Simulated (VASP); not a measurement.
These are PBE GGA, VASP's PBE PAW potentials (set 64) (plane waves; VASP) values and carry that method's errors.

Input for VASP

File POSCAR:
```
Li2Se
4.2447470
  0.0000000000   0.7071067673   0.7071067673
  0.7071067673   0.0000000000   0.7071067673
  0.7071067673   0.7071067673   0.0000000000
Li Se
2 1
Direct
  0.2583291984   0.2416708016   0.2416708016
  0.7500000000   0.7500000000   0.7500000000
  0.0000000000   1.0000000000   0.0000000000
```

INCAR:
```
! general
SYSTEM   =  Li2Se
PREC     =  Accurate
ENCUT    =  600   ! plane-wave cut-off (eV)
LREAL    =  F
LASPH    =  T   ! aspherical one-centre terms

! electronic loop
EDIFF    =  1E-7
NELM     =  100
ALGO     =  Normal   ! blocked Davidson
LMAXMIX  =  4

! smearing
ISMEAR   =  0
SIGMA    =  0.05   ! width (eV)

! functional
GGA      =  PE   ! PBE

! ions
ISIF     =  2   ! forces and stress, cell fixed

! output
LWAVE    =  F
LCHARG   =  F
```

**KPOINTS**
```
Automatic mesh
0
Gamma
8 8 8
0 0 0
```

POTCAR, in this order: Li_sv Se (PBE.64 set). Program: vasp_std.

**Question.** Estimate the energy per atom (σ→0), largest force, band gap (on the k-mesh).

**Answer.** 
* **energy per atom (σ→0)**: -3.710 eV/atom
* **band gap (on the k-mesh)**: 2.94 eV
* **largest force**: 0.00445 Ry/bohr

File OSZICAR:
```
...
DAV:   7    -0.111212212514E+02    0.14052E-01   -0.15699E-01  2554   0.193E+00    0.728E-01
DAV:   8    -0.111290847986E+02   -0.78635E-02   -0.21709E-02  2364   0.102E+00    0.200E-01
DAV:   9    -0.111292041834E+02   -0.11938E-03   -0.14623E-03  2756   0.223E-01    0.959E-02
DAV:  10    -0.111295282764E+02   -0.32409E-03   -0.61273E-04  2068   0.153E-01    0.382E-02
DAV:  11    -0.111295313727E+02   -0.30962E-05   -0.31179E-05  2666   0.404E-02    0.639E-03
DAV:  12    -0.111295361727E+02   -0.48000E-05   -0.83469E-06  2116   0.197E-02    0.133E-03
DAV:  13    -0.111295361486E+02    0.24045E-07   -0.10937E-07  2860   0.319E-03
   1 F= -.11129536E+02 E0= -.11129536E+02  d E =-.537371E-28
```

The compound is Li2Se in the antifluorite structure. This cell was strained or had an atom moved on purpose.
